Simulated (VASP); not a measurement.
Consider the following.

```
Mg
1.0
    1.59551    -2.76351     0.00000
    1.59551     2.76351     0.00000
    0.00000     0.00000     5.09157
Mg
2
Direct
  0.33333   0.66667   0.25000
  0.66667   0.33333   0.75000
```

Computed with PBEsol GGA, VASP's PBE PAW potentials (set 64) (plane waves; VASP). Settings: 480 eV cut-off, 12×12×8 Γ-centred mesh, first-order Methfessel-Paxton smearing of 0.10 eV, potentials Mg.

Energy and stress use the plane-wave basis of the starting cell.

Question: The ions, cell shape and volume at an external pressure of 15.0 GPa are relaxed. Give the cell that the relaxation ends in.

Answer: 
```
Mg
1.0
    1.46990    -2.54594     0.00000
    1.46990     2.54594     0.00000
    0.00000     0.00000     4.70126
Mg
2
Direct
  0.33333   0.66667   0.25000
  0.66667   0.33333   0.75000
```
Space group P6_3/mmc (194), at a tolerance of 0.03 Å.

Question: How do energy and volume change from the first to the last step?

Answer: The energy (σ→0) changes by +186.5 meV/atom and the volume by -21.6 %, in 10 ionic steps.

The compound is Mg in the hcp structure. This run relaxes it under an external pressure of 15 GPa. Symmetry was kept, so distortions that lower it aren't found.
